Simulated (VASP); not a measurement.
Method: PBEsol GGA, VASP's PBE PAW potentials (set 64) (plane waves; VASP 6.6.1).

A VASP calculation is set up with these files.

**KPOINTS_OPT**
```
k-points along high-symmetry lines
11
Line-mode
Reciprocal
  0.000000   0.000000   0.000000 ! GAMMA
  0.000000   0.500000   0.000000 ! X

  0.000000   0.500000   0.000000 ! X
  0.500000   0.500000   0.000000 ! M

  0.500000   0.500000   0.000000 ! M
  0.000000   0.000000   0.000000 ! GAMMA

  0.000000   0.000000   0.000000 ! GAMMA
  0.000000   0.000000   0.500000 ! Z

  0.000000   0.000000   0.500000 ! Z
  0.000000   0.500000   0.500000 ! R

  0.000000   0.500000   0.500000 ! R
  0.500000   0.500000   0.500000 ! A

  0.500000   0.500000   0.500000 ! A
  0.000000   0.000000   0.500000 ! Z

  0.000000   0.500000   0.000000 ! X
  0.000000   0.500000   0.500000 ! R

  0.500000   0.500000   0.000000 ! M
  0.500000   0.500000   0.500000 ! A
```

File POSCAR:
```
SnO
1
    3.8200766680     0.0000000000     0.0000000000
    0.0000000000     3.8200766680     0.0000000000
    0.0000000000    -0.0000000000     4.8501703738
Sn O
2 2
Direct
  0.5000000000   0.0000000000   0.7618370859
  0.0000000000   0.5000000000   0.2381629141
  0.5000000000   0.5000000000   0.0000000000
  0.0000000000   0.0000000000   0.0000000000
```

### INCAR
```
# general
SYSTEM  = SnO
PREC    = Accurate
ENCUT   = 520
LREAL   = F
LASPH   = T

# electronic loop
EDIFF   = 1E-7
NELM    = 100
ALGO    = Normal
LMAXMIX = 4

# smearing
ISMEAR  = 0
SIGMA   = 0.05

# functional
GGA     = PS

# ions
ISIF    = 2

# output
LWAVE   = T
LCHARG  = F
LORBIT  = 11
```

File KPOINTS:
```
Automatic mesh
0
Gamma
7 7 5
0 0 0
```

POTCAR, in this order: Sn_d O (PBE.64 set). Program: vasp_std.

Output of the run:

File OSZICAR:
```
       N       E                     dE             d eps       ncg     rms          rms(c)
DAV:   1     0.387428754072E+03    0.38743E+03   -0.20720E+04  1496   0.253E+03
DAV:   2     0.262258049132E+02   -0.36120E+03   -0.35304E+03  1568   0.572E+02
DAV:   3    -0.254283648725E+02   -0.51654E+02   -0.51044E+02  1704   0.190E+02
DAV:   4    -0.274165659718E+02   -0.19882E+01   -0.19862E+01  1672   0.415E+01
DAV:   5    -0.274720344589E+02   -0.55468E-01   -0.55457E-01  1856   0.699E+00    0.108E+01
DAV:   6    -0.242731334089E+02    0.31989E+01   -0.22097E+01  2448   0.505E+01    0.463E+00
DAV:   7    -0.242438625600E+02    0.29271E-01   -0.20548E+00  1680   0.928E+00    0.250E+00
DAV:   8    -0.242348764067E+02    0.89862E-02   -0.58967E-01  2168   0.539E+00    0.106E+00
DAV:   9    -0.242092311169E+02    0.25645E-01   -0.18016E-01  2256   0.412E+00    0.239E-01
DAV:  10    -0.242113182793E+02   -0.20872E-02   -0.19171E-02  2120   0.129E+00    0.203E-01
DAV:  11    -0.242103155563E+02    0.10027E-02   -0.59711E-03  2280   0.747E-01    0.255E-02
DAV:  12    -0.242103850246E+02   -0.69468E-04   -0.66360E-04  1568   0.161E-01    0.383E-02
DAV:  13    -0.242103733512E+02    0.11673E-04   -0.71412E-05  2216   0.822E-02    0.414E-03
DAV:  14    -0.242103737237E+02   -0.37252E-06   -0.41650E-06  1752   0.183E-02    0.422E-03
DAV:  15    -0.242103739693E+02   -0.24559E-06   -0.93272E-07  1784   0.716E-03    0.153E-03
DAV:  16    -0.242103739946E+02   -0.25300E-07   -0.23059E-07  1192   0.399E-03
   1 F= -.24210374E+02 E0= -.24210374E+02  d E =-.450800E-07
       N       E                     dE             ncg
       N       E                     dE             ncg
       N       E                     dE             ncg
       N       E                     dE             ncg
```

**OUTCAR**
```
------------------------ aborting loop because EDIFF is reached ----------------------------------------
  FORCE on cell =-STRESS in cart. coord.  units (eV):
  Direction    XX          YY          ZZ          XY          YZ          ZX
  --------------------------------------------------------------------------------------
  Total       -0.3911198     -0.3911198     -0.3924811      0.0000000      0.0000000      0.0000000
  in kB       -8.8535861     -8.8535861     -8.8844021      0.0000000      0.0000000      0.0000000
  external PRESSURE =      -8.8638581 kB  Pullay stress =       0.0000000 kB
  volume of cell :       70.78
      direct lattice vectors                 reciprocal lattice vectors
     3.820076668  0.000000000  0.000000000     0.261774851  0.000000000  0.000000000
     0.000000000  3.820076668  0.000000000     0.000000000  0.261774851  0.000000000
     0.000000000  0.000000000  4.850170374     0.000000000  0.000000000  0.206178324
 POSITION                                       TOTAL-FORCE (eV/Angst)
 -----------------------------------------------------------------------------------
      1.91004      0.00000      3.69504        -0.000000      0.000000     -0.003946
      0.00000      1.91004      1.15513         0.000000      0.000000      0.003946
      1.91004      1.91004      0.00000         0.000000      0.000000      0.000000
      0.00000      0.00000      0.00000         0.000000     -0.000000      0.000000
 -----------------------------------------------------------------------------------
    total drift:                                0.000000      0.000000     -0.000000
  FREE ENERGIE OF THE ION-ELECTRON SYSTEM (eV)
  ---------------------------------------------------
  free  energy   TOTEN  =       -24.2103739946 eV

  energy  without entropy=      -24.2103739495  energy(sigma->0) =      -24.21037397

 total charge

# of ion       s       p       d       tot
------------------------------------------
    1        1.251   0.793  10.077  12.120
    2        1.251   0.793  10.077  12.120
    3        1.572   3.413   0.000   4.985
    4        1.572   3.413   0.000   4.985
--------------------------------------------------
tot          5.647   8.410  20.153  34.211
```
(Selected blocks of OUTCAR.)

### OUTCAR
```
 val. band max:        6.8484767724   @ k =   0.0000   0.0000   0.0000

 cond. band min:       7.1540043290   @ k =   0.4286   0.4286   0.0000


 Fermi energy:         6.9966090657

 k-point     1 :       0.0000    0.0000    0.0000
  band No.  band energies     occupation
      1     -14.9947      2.00000
      2     -14.5694      2.00000
      3     -14.5694      2.00000
      4     -14.5654      2.00000
      5     -14.5231      2.00000
      6     -14.5167      2.00000
      7     -14.4673      2.00000
      8     -14.4660      2.00000
      9     -14.4434      2.00000
     10     -14.4434      2.00000
     11     -13.2031      2.00000
     12     -10.5455      2.00000
     13      -0.7665      2.00000
     14       0.1989      2.00000
     15       0.6374      2.00000
     16       0.6374      2.00000
     17       3.4442      2.00000
     18       3.7447      2.00000
     19       3.7447      2.00000
     20       6.8485      1.99997
     21       8.8780      0.00000
     22      11.1568      0.00000
     23      11.5200      0.00000
     24      11.5200      0.00000

 k-point     2 :       0.1429    0.0000    0.0000
  band No.  band energies     occupation
      1     -14.9839      2.00000
      2     -14.5704      2.00000
      3     -14.5654      2.00000
      4     -14.5645      2.00000
      5     -14.5262      2.00000
      6     -14.5248      2.00000
      7     -14.5093      2.00000
      8     -14.4714      2.00000
      9     -14.4477      2.00000
     10     -14.4430      2.00000
     11     -13.0279      2.00000
     12     -10.6482      2.00000
     13      -0.8508      2.00000
     14       0.2255      2.00000
     15       0.7452      2.00000
     16       0.7709      2.00000
     17       3.1447      2.00000
     18       3.5625      2.00000
     19       3.5710      2.00000
     20       6.8267      2.00000
     21       9.4605      0.00000
     22      10.2035      0.00000
     23      11.6348      0.00000
     24      11.6472      0.00000
...
```

Without a dispersion term in the relaxation, distances and binding between the weakly bound layers, chains or molecules are unreliable, and so is what depends on them. Unless said otherwise, spin-orbit coupling is left out, though it shifts the bands of the heavy elements here.

The compound is SnO in the litharge structure. This cell is one point of a volume scan, at 1.03 of the reference volume. The band edges printed above are those of the 7×7×5 mesh, which misses M. With the high-symmetry lines included, the conduction band minimum lies at M, at 6.92 eV, and the indirect gap is only 0.06 eV.
